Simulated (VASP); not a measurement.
```xyz
3
Lattice="0.0000 2.2954 2.2954 2.2954 0.0000 2.2954 2.2954 2.2954 0.0000" Properties=species:S:1:pos:R:3 pbc="T T T"
Li     1.1477     1.1477     1.1477
Li     3.4431     3.4431     3.4431
O      2.2954     4.5908     2.2954
```

Level of theory: PBEsol GGA, VASP's PBE PAW potentials (set 64) (plane waves; VASP 6.6.1). Settings: 600 eV cut-off, 8×8×8 Γ-centred mesh, Gaussian smearing of 0.050 eV, potentials Li_sv O.

Energy and stress use the plane-wave basis of the starting cell.

Task: The ions, cell shape and volume at an external pressure of 30.0 GPa are relaxed. Predict the relaxed structure.

Result: 
```xyz
3
Lattice="0.0000 2.1226 2.1226 2.1226 0.0000 2.1226 2.1226 2.1226 0.0000" Properties=species:S:1:pos:R:3 pbc="T T T"
Li     1.0613     1.0613     1.0613
Li     3.1839     3.1839     3.1839
O      0.0000     0.0000     0.0000
```
Space group Fm-3m (225), at a tolerance of 0.03 Å.

Task: How do energy and volume change from the first to the last step?

Result: The energy (σ→0) changes by +125.8 meV/atom and the volume by -20.9 %, in 3 ionic steps.

```tsv
step	E(σ→0) (eV)	max force (eV/Å)	pressure (GPa)	volume (Å³)
1	-14.7505	0.000	-0.56	24.19
2	-14.3854	0.000	29.30	19.19
3	-14.3731	0.000	29.95	19.13
```

The compound is Li2O in the antifluorite structure. This run relaxes it under an external pressure of 30 GPa. Symmetry was kept, so distortions that lower it aren't found.
